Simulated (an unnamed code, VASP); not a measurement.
**SiSe2: VASP beside the unnamed code**

Aim: how closely do two programs agree when they are given the same cell, functional and k mesh? The cell is taken from a series of runs on this material, whose earlier steps may have relaxed, scaled, displaced or heated it; both programs get it as it stands.

Program: the unnamed code. Level of theory: plane waves, with VASP 6.6.1 beside it; PBE. Results are calculated unless marked as measured.

## (1) Set-up

The cell holds 3 atoms: 1 Si and 2 Se. Cell: a = 3.333 Å, b = 3.410 Å, c = 30.460 Å, α = 90.0°, β = 90.0°, γ = 119.3°. Vacuum lies along c.

Coordinates:

```cif
data_structure
_symmetry_space_group_name_H-M 'P 1'
_symmetry_Int_Tables_number 1
_cell_length_a 3.3328
_cell_length_b 3.4104
_cell_length_c 30.4600
_cell_angle_alpha 90.000
_cell_angle_beta 90.000
_cell_angle_gamma 119.250
_cell_volume 302.08
loop_
_atom_site_label
_atom_site_type_symbol
_atom_site_fract_x
_atom_site_fract_y
_atom_site_fract_z
_atom_site_occupancy
Si1 Si 0.33430 0.66860 0.32830 1
Se2 Se 0.66618 0.33237 0.38089 1
Se3 Se 0.66618 0.33237 0.27571 1
```

## (2) the unnamed code: zone-centre phonons, PBE

The unnamed code runs on its PAW soft_1 files.

Second derivatives magnify differences that forces hide, and they need a tight electronic threshold.

input.yaml

```yaml
crystal:
  lattice:
    - [3.3328362916, 0.0, 0.0]
    - [-1.6664181458, 2.9755885516, 0.0]
    - [0.0, 0.0, 30.46]
  atoms:
    - { symbol: Si, position: [0.3343004994, 0.6686009986, 0.3282994091] }
    - { symbol: Se, position: [0.6661830837, 0.3323661673, 0.3808886969] }
    - { symbol: Se, position: [0.6661830837, 0.3323661673, 0.2757101213] }
  periodic: [true, true, false]
kpoints:
  mp_grid: { grid: [15, 15, 1] }
hamiltonian:
  xc: pbe
  pseudopotentials: { kind: paw, paw: { folder: soft_1 } }
scf:
  occupations: { method: methfessel_paxton, width: 0.2 }
output:
  eigenvalues: true
phonons:
  method: dfpt
```

Run with:

```console
dft run input.yaml --threads 4 --pin off --max-ram 16384MiB --backend cpu --events-out ev --progress --plain --runs-dir out
```

Numbers of over 12 decimals in the logs are rounded to 6 here.

The program printed:

```text
Warning: crystal.symmetry: narrowed to the stabiliser of the run's FFT grids — unitary ops 4 → 2. A phonons.method: dfpt run fills in the rows of the dynamical matrix that it does not solve by its symmetry operations, which is exact only for operations that map its FFT grids onto themselves: filled in by any other, the frequencies could depend on the order in which like atoms are typed, or, by more than the grids' own error, on where the crystal sits among the grids' points. Excluded: 2 operations. The run can therefore solve more perturbations, solve them on more k-points, or both, and cost more. [rest of the remark cut]
Engine: dft, aarch64-unknown-linux-gnu
Pseudopotentials: kind: paw
Pseudopotential: Si, paw, valence charge 4, recommended cutoff 420 eV (normal), soft_1/Si.paw
Pseudopotential: Se, paw, valence charge 16, recommended cutoff 420 eV (normal), soft_1/Se.paw
Functional definition: PBE
  parameter kappa = 0.804
  parameter beta = 0.066725
  exchange = pbe_x(kappa = kappa, mu = beta*pi^2/3)
  correlation = pbe_c(beta = beta)
Crystal: 3 atoms, lattice volume = 302.076 Å³
Basis set: ecut = 420 eV, 5925 PW (Γ), exchange–correlation on 48×48×432 points (8 copies of the dense FFT grid, shifted against one another)
Bands: 22, of which v1, the nominal top of the filled ones, is band 18 counted from 1 (17 counted from 0)
Symmetry: 4 space group operations
k-points: 64 of 225 (irreducible under 2 space group operations, time reversal used)
Non-local potential: Si, projectors of the file, l = 0: 2, l = 1: 2, l = 2: 1
Non-local potential: Se, projectors of the file, l = 0: 2, l = 1: 2, l = 2: 3, l = 3: 1
PAW form: soft (Blöchl's): semilocal exchange-correlation on the pseudo side does not see the compensation charge
PAW one-centre angular grid: Si, 110 points (default); XC on 64 Gauss nodes
PAW one-centre angular grid: Se, 590 points (default); XC on 64 Gauss nodes
Initial density: superposition of atomic densities (neutral atoms: chi_scale 0, normalization atom)
Initial wavefunctions: pseudopotential atomic-orbital guess
Functional: x = pbe(κ = 0.804, μ = 0.219515), c = pbe(β = 0.066725)
iter 1 solved again at ethr=1.75e-3 eV; its pass at ethr=3.10e-3 eV (dr2=6.29e-1 eV) is discarded
SCF iter   1: F=—  HF=-11573.899676 eV  |F-HF|=—  |Δ(HF+E_count)|=         —  Δρ=1.40e-2  dr2=6.33e-1  ethr=1.75e-3  ⟨swp⟩=1.4  Hψ=11950  notcnv=0
preconditioner: auto → LDOS  [metal: Δε(μ)=0.024 eV  Ē_g=9.583 eV  σ=0.200 eV  W_gap=0.10  n_scr=18 (ndim 8)  ℏωp=8.5 eV  f_vac=0.762  D(μ)=1.33/eV (n_scr^D=8)  β→1.0]
SCF iter   2: F=—  HF=-11573.774960 eV  |F-HF|=—  |Δ(HF+E_count)|=   1.25e-1  S|Δr|=    0.00e0  Δρ=4.67e-3  dr2=1.36e-1  ethr=1.75e-3  ⟨swp⟩=3.5  Hψ=3099  notcnv=0
SCF iter   3: F=—  HF=-11573.747205 eV  |F-HF|=—  |Δ(HF+E_count)|=   2.78e-2  S|Δr|=    0.00e0  Δρ=1.66e-3  dr2=1.99e-2  ethr=3.77e-4  ⟨swp⟩=3.7  Hψ=3308  notcnv=0
SCF iter   4: F=—  HF=-11573.742040 eV  |F-HF|=—  |Δ(HF+E_count)|=   5.16e-3  S|Δr|=    0.00e0  Δρ=4.06e-4  dr2=9.90e-4  ethr=5.53e-5  ⟨swp⟩=2.9  Hψ=2252  notcnv=0
SCF iter   5: F=—  HF=-11573.741818 eV  |F-HF|=—  |Δ(HF+E_count)|=   2.23e-4  S|Δr|=    0.00e0  Δρ=7.92e-5  dr2=5.17e-5  ethr=2.75e-6  ⟨swp⟩=3.7  Hψ=3212  notcnv=0
SCF iter   6: F=—  HF=-11573.741814 eV  |F-HF|=—  |Δ(HF+E_count)|=   4.19e-6  S|Δr|=    0.00e0  Δρ=2.39e-5  dr2=2.47e-6  ethr=1.44e-7  ⟨swp⟩=3.9  Hψ=3211  notcnv=0
SCF iter   7: F=—  HF=-11573.741817 eV  |F-HF|=—  |Δ(HF+E_count)|=   3.81e-6  S|Δr|=    0.00e0  Δρ=3.87e-6  dr2=5.35e-8  ethr=6.87e-9  ⟨swp⟩=3.0  Hψ=3087  notcnv=0
SCF iter   8: F=—  HF=-11573.741818 eV  |F-HF|=—  |Δ(HF+E_count)|=   1.67e-7  S|Δr|=    0.00e0  Δρ=7.89e-7  dr2=1.57e-9  ethr=1.49e-10  ⟨swp⟩=3.1  Hψ=3115  notcnv=0
SCF iter   9: F=—  HF=-11573.741818 eV  |F-HF|=—  |Δ(HF+E_count)|=   2.11e-8  S|Δr|=    0.00e0  Δρ=2.08e-7  dr2=1.96e-10  ethr=4.35e-12  ⟨swp⟩=3.2  Hψ=3208  notcnv=0
SCF iter  10: F=—  HF=-11573.741818 eV  |F-HF|=—  |Δ(HF+E_count)|=   1.32e-9  S|Δr|=    0.00e0  Δρ=6.16e-8  dr2=1.41e-11  ethr=1.00e-12  ⟨swp⟩=3.9  Hψ=3211  notcnv=0
SCF iter  11: F=-11573.741818 eV  HF=-11573.741818 eV  |F-HF|=2.73e-11  |Δ(HF+E_count)|=  2.62e-10  S|Δr|=    0.00e0  Δρ=1.51e-8  dr2=8.75e-13  ethr=1.00e-12  ⟨swp⟩=13.8  Hψ=10310  notcnv=0
SCF 1 converged in 11 iterations: F = -11573.741818 eV  dr2 = 8.75e-13
  greatest PAW one-centre occupation: 1.000 electrons in one spin orbital (limit 2), on the Se atom at site 2 (counted from 0), in its partial waves of l = 2
DFPT response loops at Γ: preconditioner auto → none (partly filled bands, converged f_vac=0.764); β = 0.50; Broyden in place of MSR1
SCF converged after 11 iterations
Stability not checked: this state was not tested for a lower state beside it, because cold or Methfessel-Paxton smearing, or corrected tetrahedra, fill the levels in a way that the test cannot read (fill_not_monotonic; see scf.lower_state_search)
Free energy (F): -11573.741818 eV
Harris-Foulkes:  -11573.741818 eV  (|F-HF|=2.73e-11)
Internal energy: -11573.738885 eV  (E = F + TS)
E sigma→0 (E₀):  -11573.741084 eV
Entropy (-TS):   -0.002932 eV (-0.977 meV/atom)
Fermi energy:    -5.117238 eV
Step filling:    the computed levels leave a gap of 0.0103 eV = 0.1 smearing widths at the electron count; against every level under it full and every level over it empty, smearing changes F+E_penalty+E_count by -0.549 meV and its σ→0 estimate by +0.184 meV
--- Per-component energies (eV) ---
  E_band       = -1237.056247
  E_kinetic    = 263.647361
  E_local      = -73877.771514  (includes V_loc(G=0)·N_el)
  E_nonlocal   = -687.400756
  E_hartree    = 36835.640694
  E_xc         = -226.933712
  E_vxc        = -228.948543  (∫ρ·V_xc dr)
  E_paw        = -4771.321076  (= ΣΔE_a)
  E_vpaw       = -377.863520  (= ΣTr[D̂ρ^β])
  E_aug_tail   = -0.000734  (compensation charges beyond the density's cutoff)
  E_ewald      = 30890.400851
  E_smearing   = -0.002932  (= −TS)
  E_closure    = 0.000000  (closes the sum)
  Σ components = -11573.741818   (vs F -11573.741818, Δ=0.00e0)
--- Band table (eV; the first three rows and the last of 64) ---
  k-point 0: bands = [... 14 lower, -6.0944, -5.8130, -4.7188, -4.4805, -3.7803, -1.6055 (-1.6055°), -1.2942, -0.9003]
  k-point 1: bands = [... 14 lower, -6.7436, -5.9394, -5.1645, -4.5576, -3.3495, -1.7459 (-1.7459°), -1.1362, -0.6714]
  k-point 2: bands = [... 14 lower, -7.7879, -6.2537, -6.1142, -4.7627, -2.9879, -1.9472, -0.7602, -0.2977]
  k-point 63: bands = [... 14 lower, -9.9254, -9.5861, -7.4616, -6.1251, -4.3020, -2.3186, -0.5112, -0.0126]
  ° read free of the cell's end (the report's vacuum.weakly_bound_levels)
--- Phonons (Γ-DFPT): 9 representative perturbations + reference, on 64 of 225 k-points (Σ response iterations 35) ---
  ASR residual: 9.084e-6 → 0.000e0 eV/Å²; symmetrization residual: 2.174e-6 eV/Å²
  The last average, over the group as it would stand without the narrowing to the FFT grids, took up to 1.674e-6 eV/Å² of the zone centre's force constants
  ASR residual per site (eV/Å²): 9.08e-6 8.14e-6 7.39e-6
  Γ frequencies (cm⁻¹): -96.47 -92.15 0.00 0.00 0.00 202.39 210.50 217.97 346.82
  non-analytic LO–TO correction: not included (Born effective charges unavailable; polar crystals: no LO–TO splitting at Γ)
```

The job ended after 2 min (4 threads of Arm Neoverse V1, shared host; peak memory 1.7 GiB).

(Part 1 of 2 ends here.)

[Lines on the potential files, build, host, timing and source positions are cut from VASP's logs without a mark.]

[Logs are printed without paths, hosts, clocks, repeated set-up lines and the standing remarks that a program may print on its own settings, such as how far it seeks lower states.]

[Hosts, paths, dates, database ids (printed as entryN), source tags and the programs' standing remarks are cut or masked in the printed files.]

[VASP runs that did not converge can be left out without a line of their own.]
